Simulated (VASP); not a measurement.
A hop in Ru (hcp): Ru adatom between hollow sites of the close-packed face, in a supercell of 28 atoms. Nudged elastic band with 3 images between relaxed ends, without a climbing image, so the barrier is a lower bound. Computed with PBE GGA, VASP's PBE PAW potentials (set 64) (plane waves; VASP). Run with PREC = Normal, LREAL = Auto, ISYM = 0, 400 eV cut-off, 2×2×1 Monkhorst-Pack mesh, first-order Methfessel-Paxton smearing of 0.10 eV, potentials Ru.

The cell holds a wide vacuum, so values per volume refer to the whole cell.

First end (POSCAR):

```
Ru28
1.0
     8.148031    0.000000    0.000000
     4.074015    7.056402    0.000000
     0.000000    0.000000   20.406646
Ru
28
Direct
     0.999655    0.999652    0.449372
     0.334044    0.999500    0.449373
     0.665887    0.001781    0.451816
     0.999502    0.334042    0.449374
     0.334494    0.334493    0.452291
     0.664759    0.334295    0.452208
     0.001783    0.665885    0.451816
     0.334296    0.664757    0.452208
     0.665487    0.665485    0.451861
     0.891552    0.221012    0.550203
     0.221063    0.221061    0.550281
     0.554893    0.223739    0.552732
     0.889333    0.554977    0.552380
     0.223709    0.554915    0.552734
     0.554723    0.554721    0.552809
     0.889072    0.889071    0.552304
     0.221014    0.891550    0.550203
     0.554979    0.889331    0.552380
     0.000425    0.000423    0.652301
     0.332028    0.000649    0.652431
     0.668535    0.995950    0.654179
     0.000651    0.332026    0.652431
     0.326482    0.326480    0.657851
     0.680069    0.326962    0.657624
     0.995951    0.668533    0.654179
     0.326965    0.680066    0.657624
     0.668850    0.668848    0.654178
     0.444243    0.444241    0.741504
```

Last end:

```
Ru28
1.0
     8.148031    0.000000    0.000000
     4.074015    7.056402    0.000000
     0.000000    0.000000   20.406646
Ru
28
Direct
     1.001051    1.001053    0.450761
     0.332862    1.000813    0.450948
     0.664863    0.001043    0.450690
     1.000815    0.332863    0.450948
     0.333084    0.333082    0.451046
     0.665613    0.335662    0.452372
     0.001041    0.664865    0.450690
     0.335663    0.665609    0.452371
     0.665513    0.665514    0.452462
     0.889430    0.221055    0.551964
     0.222201    0.222201    0.553450
     0.556450    0.220785    0.551928
     0.889664    0.556123    0.552018
     0.220785    0.556450    0.551927
     0.555494    0.555495    0.552850
     0.888820    0.888820    0.551541
     0.221057    0.889434    0.551965
     0.556123    0.889664    0.552018
     0.000718    0.000717    0.653193
     0.331519    0.003586    0.654107
     0.665427    1.000578    0.653372
     0.003590    0.331521    0.654107
     0.331438    0.331436    0.654052
     0.675274    0.316136    0.656245
     1.000577    0.665428    0.653372
     0.316136    0.675272    0.656244
     0.675183    0.675184    0.656534
     0.555167    0.555167    0.737474
```

Question: Predict the energy profile and the barrier.

Answer: 
| image | path length (Å) | E − E(first end) (eV) |
|---|---|---|
| 0 | 0.00 | 0.000 |
| 1 | 0.41 | 0.035 |
| 2 | 0.82 | -0.124 |
| 3 | 1.24 | -0.511 |
| 4 | 1.67 | -0.689 |
The highest image is number 1 (counting the first end as 0), 0.41 Å along the path. The barrier is 0.04 eV forward and 0.72 eV back; the ends differ by -0.69 eV.

The cell is a thin slab with vacuum, built from Ru (hcp): Ru adatom between hollow sites of the close-packed face.
